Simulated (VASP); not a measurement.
Consider the following.

```
MgI2
1.0
    2.07716    -3.59775     0.00000
    2.07716     3.59775     0.00000
    0.00000     0.00000     6.81596
Mg I
1 2
Cartesian
  0.00000   0.00000   6.81596
  2.07716   1.19925   1.68661
  2.07716  -1.19925   5.12935
```

Method: LDA (Ceperley-Alder, Perdew-Zunger), VASP's LDA PAW potentials (set 64) (plane waves; VASP). Settings: 520 eV cut-off, 6×6×4 Γ-centred mesh, Gaussian smearing of 0.050 eV, potentials Mg I.

### Question
The ions and cell shape at fixed volume are relaxed. Which structure does the run end with?

### Answer

```
MgI2
1.0
    2.05313    -3.55613     0.00000
    2.05313     3.55613     0.00000
    0.00000     0.00000     6.97642
Mg I
1 2
Direct
  0.00000   0.00000   0.00000
  0.33333   0.66667   0.23708
  0.66667   0.33333   0.76292
```
Space group P-3m1 (164), at a tolerance of 0.03 Å.

### Question
How much energy does the relaxation gain?

### Answer
The energy (σ→0) changes by -6.4 meV/atom, in 6 ionic steps.

| step | E(σ→0) (eV) | max force (eV/Å) | pressure (GPa) | volume (Å³) |
|---|---|---|---|---|
| 1 | -9.0612 | 0.262 | -1.82 | 101.87 |
| 2 | -9.0671 | 0.202 | -1.64 | 101.87 |
| 3 | -9.0759 | 0.017 | -1.07 | 101.87 |
| 4 | -9.0760 | 0.010 | -0.99 | 101.87 |
| 5 | -9.0788 | 0.007 | -0.89 | 101.87 |
| 6 | -9.0804 | 0.001 | -0.71 | 101.87 |

The compound is MgI2 in the 1T layered structure. This cell is one point of a volume scan, at 1.06 of the reference volume. Symmetry was kept, so distortions that lower it aren't found.
